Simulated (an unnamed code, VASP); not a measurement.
# P (twisted blue phosphorene bilayer, 87.80 deg): VASP beside the unnamed code

Wanted: the spread between two codes on one cell, functional and k mesh. The cell is taken from a series of runs on this material, whose earlier steps may have relaxed, scaled, displaced or heated it; both programs get it as it stands.

Program: the unnamed code. Level of theory: plane waves, with VASP 6.6.1 beside it; PBE with D3(BJ). Results are calculated unless marked as measured.

## 1. The starting structure

The cell holds 52 atoms: 52 P. Cell: a = 11.826 Å, b = 11.826 Å, c = 17.960 Å, α = 90.0°, β = 90.0°, γ = 120.0°. It derives from P (blue phosphorene). As first built, before any earlier steps moved the atoms or strained the cell (in the runner's words): blue phosphorene (a = 3.28 A) under blue phosphorene (a = 3.28 A), bilayer, commensurate cell of 13 unit cells a layer, twist 87.80 deg; facing atoms 3.48 A apart;; flat layers, displaced by a Gaussian of 0.01 A. Vacuum lies along c.

## 2. VASP: single point, PBE with D3(BJ), pair 1

With cell and atoms fixed, the geometry can't cause a difference; cores, projectors, grids and the points listed under the comparison can.

Lines of VASP's logs that name or quote its potential files are left out.

The input, INCAR:

```
SYSTEM = P
PREC = Accurate
ENCUT = 400
EDIFF = 1E-06
NELM = 120
ISMEAR = -1
SIGMA = 0.05
LREAL = Auto
ALGO = Normal
GGA = PE
IVDW = 12
NBANDS = 168
LORBIT = 11
LWAVE = .FALSE.
LCHARG = .FALSE.
ISIF = 2
LASPH = .TRUE.
GGA_COMPAT = .FALSE.
EFERMI = MIDGAP
KPAR = 4
```

The input, POSCAR:

```
P
1.0
   11.8262000000      0.0000000000      0.0000000000
   -5.9131000000     10.2417900000      0.0000000000
    0.0000000000      0.0000000000     17.9600000000
P
52
Direct
    0.1292400000      0.1792900000      0.4016300000
    0.1800700000      0.0508500000      0.3326600000
    0.2036100000      0.4870400000      0.4020700000
    0.2575700000      0.3601200000      0.3336700000
    0.2842700000      0.7973300000      0.4020600000
    0.3338600000      0.6669700000      0.3337100000
    0.3591100000      0.1024000000      0.4021800000
    0.4114800000      0.9758600000      0.3324200000
    0.4370100000      0.4114400000      0.4028200000
    0.4860800000      0.2822600000      0.3330700000
    0.5137800000      0.7167200000      0.4020700000
    0.5650600000      0.5892200000      0.3326800000
    0.5892200000      0.0257200000      0.4026200000
    0.6406600000      0.8975500000      0.3336100000
    0.6672000000      0.3335900000      0.4004700000
    0.7185800000      0.2040300000      0.3329100000
    0.7440100000      0.6416700000      0.4024000000
    0.7968900000      0.5148400000      0.3331500000
    0.8214800000      0.9502100000      0.4016200000
    0.8712900000      0.8206100000      0.3327500000
    0.8982800000      0.2568600000      0.4021300000
    0.9499900000      0.1294800000      0.3326300000
    0.9752300000      0.5637500000      0.4028200000
    0.0250400000      0.4359100000      0.3325400000
    0.0506800000      0.8716100000      0.4017100000
    0.1032700000      0.7433500000      0.3337600000
    0.2565500000      0.8970500000      0.7105200000
    0.2027100000      0.7160900000      0.6422100000
    0.3329000000      0.6665700000      0.7107100000
    0.2833300000      0.4866200000      0.6424200000
    0.5640800000      0.9754200000      0.7117800000
    0.5128300000      0.7966700000      0.6423700000
    0.1791900000      0.1289200000      0.7116400000
    0.1284900000      0.9498500000      0.6425200000
    0.4108100000      0.4354200000      0.7119000000
    0.3582500000      0.2564800000      0.6421400000
    0.6399400000      0.7428200000      0.7106400000
    0.5884100000      0.5632400000      0.6416000000
    0.8704200000      0.0502600000      0.7115200000
    0.8205500000      0.8710000000      0.6424800000
    0.4851500000      0.2033900000      0.7112300000
    0.4361500000      0.0251000000      0.6414900000
    0.7178500000      0.5143100000      0.7112600000
    0.6663300000      0.3331500000      0.6438500000
    0.9491200000      0.8202100000      0.7113900000
    0.8975300000      0.6410400000      0.6419800000
    0.7960100000      0.2816700000      0.7112400000
    0.7430000000      0.1019100000      0.6420200000
    0.0241100000      0.5887100000      0.7117200000
    0.9743100000      0.4109700000      0.6415200000
    0.1023000000      0.3595100000      0.7106700000
    0.0498200000      0.1788000000      0.6426100000
```

The input, KPOINTS:

```
Automatic mesh
0
Gamma
3 3 1
0 0 0
```

The projector-augmented-wave data sets are P (PBE family, release 64).

On the command line:

```sh
$ mpirun -np 8 vasp_std
```

Numbers of over 12 decimals in the logs are rounded to 6 here.

The program printed:

```text
[banner, memory and clock lines left out]
running    8 mpi-ranks, on    1 nodes
[...]
|                                                                             |
|           W    W    AA    RRRRR   N    N  II  N    N   GGGG   !!!           |
|           W    W   A  A   R    R  NN   N  II  NN   N  G    G  !!!           |
|           W    W  A    A  R    R  N N  N  II  N N  N  G       !!!           |
|           W WW W  AAAAAA  RRRRR   N  N N  II  N  N N  G  GGG   !            |
|           WW  WW  A    A  R   R   N   NN  II  N   NN  G    G                |
|           W    W  A    A  R    R  N    N  II  N    N   GGGG   !!!           |
|                                                                             |
|     For optimal performance we recommend to set                             |
|       NCORE = 2 up to number-of-cores-per-socket                            |
|     NCORE specifies how many cores store one orbital (NPAR=cpu/NCORE).      |
|     This setting can greatly improve the performance of VASP for DFT.       |
|     The default, NCORE=1 might be grossly inefficient on modern             |
|     multi-core architectures or massively parallel machines. Do your        |
|     Unfortunately you need to use the default for GW and RPA                |
|     calculations (for HF NCORE is supported but not extensively tested      |
|     yet).                                                                   |
|                                                                             |

 LDA part: xc-table for (Slater+PW92), standard interpolation
 POSCAR, INCAR and KPOINTS ok, starting setup
[...]
entering main loop
       N       E                     dE             d eps       ncg     rms          rms(c)
DAV:   1     0.143313867168E+04    0.14331E+04   -0.81654E+04  1680   0.982E+02
DAV:   2    -0.978398198629E+02   -0.15310E+04   -0.14782E+04  2224   0.206E+02
DAV:   3    -0.274367201872E+03   -0.17653E+03   -0.17425E+03  2016   0.724E+01
DAV:   4    -0.281273149566E+03   -0.69059E+01   -0.68543E+01  2368   0.155E+01
[...]
DAV:  20    -0.279061365458E+03   -0.38784E-05   -0.19786E-07  1160   0.683E-04    0.582E-04
DAV:  21    -0.279061366586E+03   -0.11275E-05   -0.90216E-08  1096   0.357E-04    0.487E-04
DAV:  22    -0.279061366610E+03   -0.24722E-07   -0.13501E-08  1056   0.175E-04
   1 F= -.29133334E+03 E0= -.29133334E+03  d E =-.128289E-06
```

From OUTCAR (step 2):

```text
 Edisp (eV)  -12.27197

  Total     -13.67626   -13.67711    -6.71420    -0.00015     0.01077    -0.00542
  in kB     -10.07281   -10.07343    -4.94512    -0.00011     0.00793    -0.00399
  external pressure =       -8.36 kB  Pullay stress =        0.00 kB

 POSITION                                       TOTAL-FORCE (eV/Angst)
 -----------------------------------------------------------------------------------
      0.46826      1.83625      7.21327        -0.037619      0.008906     -0.011428
      1.82886      0.52080      5.97457        -0.007480      0.006906      0.098429
     -0.47198      4.98816      7.22118         0.060944      0.017086     -0.012539
      0.91665      3.68827      5.99271         0.001111     -0.007734      0.074621
     -1.35286      8.16609      7.22100        -0.016611     -0.061948     -0.016228
      0.00443      6.83097      5.99343        -0.004465     -0.000173      0.072683
      3.64141      1.04876      7.22315         0.003738      0.012070     -0.062694
     -0.90411      9.99455      5.97026         0.000796     -0.014594      0.123270
      2.73528      4.21388      7.23465        -0.000186     -0.023455     -0.064789
      4.07945      2.89085      5.98194         0.018015      0.002615      0.079844
      1.83803      7.34050      7.22118        -0.043653      0.044588     -0.011751
      3.19840      6.03467      5.97493        -0.014627      0.007056      0.117223
      6.81615      0.26342      7.23106         0.024898      0.014653     -0.066434
      2.26927      9.19252      5.99164         0.008192      0.004031      0.073294
[...]
-----------------------------------------------------------------------------------
    total drift:                                0.000761      0.001631     -0.008318

  FREE ENERGIE OF THE ION-ELECTRON SYSTEM (eV)
  ---------------------------------------------------
  free  energy   TOTEN  =      -291.3333385557 eV

  energy  without entropy=     -291.3333384274  energy(sigma->0) =     -291.33333849

[... 3 further parts left out ...]
[key lines of the parts left out:]
E-fermi :   0.0897
```

The gap is read on the k-mesh alone, so it is an upper bound where the band edges lie off the mesh.

## 3. The unnamed code: single point, PBE with D3(BJ), pair 1

The unnamed code runs on its default PAW (the set named soft_2) files.

The same cell, functional, mesh and smearing now go to the unnamed code, which takes its cutoff from its data sets.

The input, input.yaml:

```yaml
crystal:
  lattice:
    - [11.8262, 0.0, 0.0]
    - [-5.9131, 10.24179, 0.0]
    - [0.0, 0.0, 17.96]
  atoms:
    - { symbol: P, position: [0.12924, 0.17929, 0.40163] }
    - { symbol: P, position: [0.18007, 0.05085, 0.33266] }
    - { symbol: P, position: [0.20361, 0.48704, 0.40207] }
    - { symbol: P, position: [0.25757, 0.36012, 0.33367] }
    - { symbol: P, position: [0.28427, 0.79733, 0.40206] }
    - { symbol: P, position: [0.33386, 0.66697, 0.33371] }
    - { symbol: P, position: [0.35911, 0.1024, 0.40218] }
    - { symbol: P, position: [0.41148, 0.97586, 0.33242] }
    - { symbol: P, position: [0.43701, 0.41144, 0.40282] }
    - { symbol: P, position: [0.48608, 0.28226, 0.33307] }
    - { symbol: P, position: [0.51378, 0.71672, 0.40207] }
    - { symbol: P, position: [0.56506, 0.58922, 0.33268] }
    - { symbol: P, position: [0.58922, 0.02572, 0.40262] }
    - { symbol: P, position: [0.64066, 0.89755, 0.33361] }
    - { symbol: P, position: [0.6672, 0.33359, 0.40047] }
    - { symbol: P, position: [0.71858, 0.20403, 0.33291] }
    - { symbol: P, position: [0.74401, 0.64167, 0.4024] }
    - { symbol: P, position: [0.79689, 0.51484, 0.33315] }
    - { symbol: P, position: [0.82148, 0.95021, 0.40162] }
    - { symbol: P, position: [0.87129, 0.82061, 0.33275] }
    - { symbol: P, position: [0.89828, 0.25686, 0.40213] }
    - { symbol: P, position: [0.94999, 0.12948, 0.33263] }
    - { symbol: P, position: [0.97523, 0.56375, 0.40282] }
    - { symbol: P, position: [0.02504, 0.43591, 0.33254] }
    - { symbol: P, position: [0.05068, 0.87161, 0.40171] }
    - { symbol: P, position: [0.10327, 0.74335, 0.33376] }
    - { symbol: P, position: [0.25655, 0.89705, 0.71052] }
    - { symbol: P, position: [0.20271, 0.71609, 0.64221] }
    - { symbol: P, position: [0.3329, 0.66657, 0.71071] }
    - { symbol: P, position: [0.28333, 0.48662, 0.64242] }
    - { symbol: P, position: [0.56408, 0.97542, 0.71178] }
    - { symbol: P, position: [0.51283, 0.79667, 0.64237] }
    - { symbol: P, position: [0.17919, 0.12892, 0.71164] }
    - { symbol: P, position: [0.12849, 0.94985, 0.64252] }
    - { symbol: P, position: [0.41081, 0.43542, 0.7119] }
    - { symbol: P, position: [0.35825, 0.25648, 0.64214] }
    - { symbol: P, position: [0.63994, 0.74282, 0.71064] }
    - { symbol: P, position: [0.58841, 0.56324, 0.6416] }
    - { symbol: P, position: [0.87042, 0.05026, 0.71152] }
    - { symbol: P, position: [0.82055, 0.871, 0.64248] }
    - { symbol: P, position: [0.48515, 0.20339, 0.71123] }
    - { symbol: P, position: [0.43615, 0.0251, 0.64149] }
    - { symbol: P, position: [0.71785, 0.51431, 0.71126] }
    - { symbol: P, position: [0.66633, 0.33315, 0.64385] }
    - { symbol: P, position: [0.94912, 0.82021, 0.71139] }
    - { symbol: P, position: [0.89753, 0.64104, 0.64198] }
    - { symbol: P, position: [0.79601, 0.28167, 0.71124] }
    - { symbol: P, position: [0.743, 0.10191, 0.64202] }
    - { symbol: P, position: [0.02411, 0.58871, 0.71172] }
    - { symbol: P, position: [0.97431, 0.41097, 0.64152] }
    - { symbol: P, position: [0.1023, 0.35951, 0.71067] }
    - { symbol: P, position: [0.04982, 0.1788, 0.64261] }
kpoints:
  mp_grid: { grid: [3, 3, 1] }
hamiltonian:
  xc: pbe
  dispersion: d3bj
scf:
  occupations: { method: fermi_dirac, width: 0.05 }
output:
  forces: true
  eigenvalues: true
```

On the command line:

```sh
$ dft run input.yaml --threads 4 --pin off --max-ram 15872MiB --backend cpu --events-out ev --progress --plain --runs-dir out
```

The program printed:

```text
Engine: dft, aarch64-unknown-linux-gnu
Pseudopotentials: kind: paw
Pseudopotential: P, paw, valence charge 5, recommended cutoff 420 eV (normal), P.paw
Functional definition: PBE
  parameter kappa = 0.804
  parameter beta = 0.066725
  exchange = pbe_x(kappa = kappa, mu = beta*pi^2/3)
  correlation = pbe_c(beta = beta)
Crystal: 52 atoms, lattice volume = 2175.341 Å³
Basis set: ecut = 420 eV, 42517 PW (Γ), exchange–correlation on 160×160×250 points (8 copies of the dense FFT grid, shifted against one another)
Bands: 182, of which v1, the nominal top of the filled ones, is band 130 counted from 1 (129 counted from 0)
Symmetry: 1 space group operations
Space group: P1 (ITA 1), of the structure as read, at distance tolerance 1.3e-4 Å
k-points: 5 of 9 (time reversal used)
Non-local potential: P, projectors of the file, l = 0: 2, l = 1: 2, l = 2: 2
PAW form: soft (Blöchl's): semilocal exchange-correlation on the pseudo side does not see the compensation charge
PAW one-centre angular grid: P, 110 points (default); XC on 64 Gauss nodes
Initial density: superposition of atomic densities (neutral atoms: chi_scale 0, normalization atom), corrected by the library's trained network
Initial wavefunctions: pseudopotential atomic-orbital guess
Functional: x = pbe(κ = 0.804, μ = 0.219515), c = pbe(β = 0.066725)
SCF iter   1: F=—  HF=-39306.697756 eV  |F-HF|=—  |Δ(HF+E_count)|=         —  Δρ=2.07e-3  dr2=1.45e-1  ethr=1.77e-3  ⟨swp⟩=9.4  Hψ=5736  notcnv=0  defer=53
preconditioner: auto → Resta (q_TF=auto, 1.915 Å⁻¹)  ε∞=3.2  [insulator: Δε(μ)=1.680 eV  Ē_g=8.738 eV  σ=0.050 eV  W_gap=1.00  n_scr=262 (ndim 8)  ℏωp=12.8 eV  f_vac=0.409  D(μ)=0.00/eV (n_scr^D=0)  ε∞_Penn≈3.2  vacuum switching on, ρ_ref=5.5e-3 e/Å³]
SCF iter   2: F=—  HF=-39306.675664 eV  |F-HF|=—  |Δ(HF+E_count)|=   2.21e-2  Δρ=1.06e-3  dr2=3.11e-2  ethr=5.58e-5  ⟨swp⟩=2.6  Hψ=1782  notcnv=0  defer=114
SCF iter   3: F=—  HF=-39306.673662 eV  |F-HF|=—  |Δ(HF+E_count)|=   2.00e-3  Δρ=4.39e-4  dr2=1.38e-2  ethr=1.20e-5  ⟨swp⟩=2.2  Hψ=1276  notcnv=0  defer=8
automatic band count: iteration 3 solves 158 bands in place of 182: the levels show a gap, and the empty bands left out lie too high to hold charge; the band table lists the bands solved (type scf.n_extra_bands for more)
SCF iter   4: F=—  HF=-39306.673477 eV  |F-HF|=—  |Δ(HF+E_count)|=   1.85e-4  Δρ=1.09e-4  dr2=3.03e-4  ethr=5.30e-6  ⟨swp⟩=2.0  Hψ=1094  notcnv=0  defer=8
SCF iter   5: F=—  HF=-39306.673793 eV  |F-HF|=—  |Δ(HF+E_count)|=   3.16e-4  Δρ=2.41e-5  dr2=6.10e-5  ethr=1.16e-7  ⟨swp⟩=3.2  Hψ=1669  notcnv=0  defer=8
SCF iter   6: F=—  HF=-39306.673819 eV  |F-HF|=—  |Δ(HF+E_count)|=   2.62e-5  Δρ=8.36e-6  dr2=5.87e-6  ethr=2.35e-8  ⟨swp⟩=2.0  Hψ=1088  notcnv=0  defer=8
SCF iter   7: F=—  HF=-39306.673819 eV  |F-HF|=—  |Δ(HF+E_count)|=   2.57e-7  Δρ=2.71e-6  dr2=7.71e-7  ethr=2.26e-9  ⟨swp⟩=3.0  Hψ=1119  notcnv=0  defer=8
SCF iter   8: F=—  HF=-39306.673819 eV  |F-HF|=—  |Δ(HF+E_count)|=   1.75e-8  Δρ=1.11e-6  dr2=1.36e-7  ethr=2.97e-10  ⟨swp⟩=2.8  Hψ=1489  notcnv=0  defer=8
SCF iter   9: F=-39306.673819 eV  HF=-39306.673819 eV  |F-HF|=2.71e-9  |Δ(HF+E_count)|=   1.23e-8  Δρ=3.01e-7  dr2=6.30e-9  ethr=3.85e-11  ⟨swp⟩=14.0  Hψ=3721  notcnv=0
SCF 1 converged in 9 iterations: F = -39306.673819 eV  dr2 = 6.30e-9
  greatest PAW one-centre occupation: 0.818 electrons in one spin orbital (limit 2), on the P atom at site 41 (counted from 0), in its partial waves of l = 0
SCF converged after 9 iterations
Free energy (F): -39306.673819 eV
Harris-Foulkes:  -39306.673819 eV  (|F-HF|=2.71e-9)
Internal energy: -39306.673819 eV  (E = F + TS)
E sigma→0 (E₀):  -39306.673819 eV
Entropy (-TS):   -0.000000 eV (-0.000 meV/atom)
Fermi energy:    0.556302 eV
--- Per-component energies (eV) ---
  E_band       = -1484.501709
  E_kinetic    = 3605.206793
  E_local      = -36228.559490  (includes V_loc(G=0)·N_el)
  E_nonlocal   = 1766.723774
  E_hartree    = 16441.521071
  E_xc         = -3167.909841
  E_vxc        = -3119.126982  (∫ρ·V_xc dr)
  E_paw        = -29605.297354  (= ΣΔE_a)
  E_vpaw       = -391.789310  (= ΣTr[D̂ρ^β])
  E_aug_tail   = 0.000170  (compensation charges beyond the density's cutoff)
  E_ewald      = 7893.914774
  E_disp       = -12.273716  (pairwise vdW)
  E_smearing   = -0.000000  (= −TS)
  E_closure    = -0.000000  (closes the sum)
  Σ components = -39306.673819   (vs F -39306.673819, Δ=0.00e0)
--- Forces (eV/Å), atoms counted from 1 ---
  atom   1  P     -0.03744631     0.00854784     0.07369767
  atom   2  P     -0.00687034     0.00622687     0.01264026
  atom   3  P      0.06020905     0.01688590     0.07214521
  atom   4  P      0.00152703    -0.00697855    -0.00982836
  atom   5  P     -0.01670702    -0.06103408     0.06844787
  atom   6  P     -0.00333163     0.00048850    -0.01124287
  atom   7  P      0.00351658     0.01132502     0.02307866
  atom   8  P      0.00073742    -0.01380927     0.03625345
  atom   9  P      0.00013832    -0.02348689     0.02232081
  atom  10  P      0.01673824     0.00226346    -0.00468278
  atom  11  P     -0.04301378     0.04425858     0.07330439
  atom  12  P     -0.01393327     0.00669368     0.03017081
  atom  13  P      0.02450529     0.01519709     0.02067972
  atom  14  P      0.00727103     0.00400907    -0.01081360
  atom  15  P     -0.00287748     0.00082731     0.13909190
  atom  16  P     -0.01113961     0.01182560    -0.00298623
  atom  17  P      0.00755865    -0.00667460     0.02235383
  atom  18  P     -0.00438677    -0.01617593    -0.00335446
  atom  19  P      0.01387008    -0.03574513     0.07234957
  atom  20  P      0.01467560     0.00355665     0.01450272
  atom  21  P     -0.00624384    -0.00431825     0.02726560
  atom  22  P     -0.00426325    -0.01366207     0.01056907
  atom  23  P     -0.02531329     0.01348174     0.02042244
  atom  24  P      0.00804573     0.00737718     0.03030068
[...]
atom  45  P     -0.01240256     0.00298817    -0.00800784
  atom  46  P     -0.00932414    -0.00497741    -0.02622146
  atom  47  P     -0.01853899     0.00397532     0.00288107
  atom  48  P     -0.00172347     0.01095004    -0.02372836
  atom  49  P      0.00843573     0.00618200    -0.03230204
  atom  50  P     -0.00243710    -0.02473969    -0.02001251
  atom  51  P     -0.00068208    -0.00621991     0.01211871
  atom  52  P      0.03631340     0.00596934    -0.06962486
  max |Σ_I F_I| component: 1.87e-6 eV/Å
--- Band table (eV; the first three rows and the last of 5) ---
  k-point 0: bands = [... 126 lower, -0.3559, -0.3547, -0.3504, -0.3077, 2.0447, 2.0452, 2.0584, 2.0705, ... 24 higher]
  k-point 1: bands = [... 126 lower, -0.5220, -0.3695, -0.3405, -0.3056, 1.4137, 1.4175, 1.7825, 1.7830, ... 24 higher]
  k-point 2: bands = [... 126 lower, -0.5220, -0.3697, -0.3407, -0.3052, 1.4136, 1.4174, 1.7827, 1.7830, ... 24 higher]
  k-point 4: bands = [... 126 lower, -0.5220, -0.3695, -0.3411, -0.3051, 1.4137, 1.4175, 1.7826, 1.7829, ... 24 higher]
```

It took 74 s on 4 threads of Arm Neoverse V1, shared host; peak memory 6.5 GiB.

In the SCF lines HF is the Harris–Foulkes energy and dr2 the Hartree energy of the density residual, in eV; the loop may stop once dr2 is under the threshold and the program's other checks hold. Hψ counts applications of the Hamiltonian.

## 4. Side by side

Known differences besides the potentials themselves: the cutoff is 420 eV in the unnamed code and 400 eV in VASP (PREC = Accurate, projectors in real space). Total energies have different zeros and are not compared.

Compared:

| quantity | unnamed code | VASP | difference |
| --- | --- | --- | --- |
| gap on the k mesh (eV) | 1.719 | 1.761 | -0.043 |

Forces on 7 of the 52 atoms, those with the largest forces and the largest differences (eV/Å; atoms numbered as in POSCAR):

| atom | unnamed code x, y, z | VASP x, y, z |
| --- | --- | --- |
| P8 | 0.001, -0.014, 0.036 | 0.001, -0.015, 0.123 |
| P12 | -0.014, 0.007, 0.030 | -0.015, 0.007, 0.117 |
| P15 | -0.003, 0.001, 0.139 | -0.004, 0.000, 0.056 |
| P31 | 0.001, -0.014, -0.033 | 0.002, -0.015, -0.121 |
| P35 | -0.014, 0.005, -0.032 | -0.015, 0.004, -0.120 |
| P44 | -0.002, -0.001, -0.139 | -0.002, -0.001, -0.056 |
| P49 | 0.008, 0.006, -0.032 | 0.009, 0.007, -0.120 |

The forces differ by 49 meV/Å r.m.s., which is 108.1 % of the r.m.s. force of 0.046 eV/Å (both taken over all components). A gap on the mesh is an upper bound, since the band edges may lie between its points. Where the cell holds vacuum, a pressure given here is an average over it and none of the material.

[end of part 1 of 2]

[Lines on the potential files, build, host, timing and source positions are cut from VASP's logs without a mark.]

[Logs are printed without paths, hosts, clocks, repeated set-up lines and the standing remarks that a program may print on its own settings, such as how far it seeks lower states.]

[Hosts, paths, dates, database ids (printed as entryN), source tags and the programs' standing remarks are cut or masked in the printed files.]

[VASP runs that did not converge can be left out without a line of their own.]
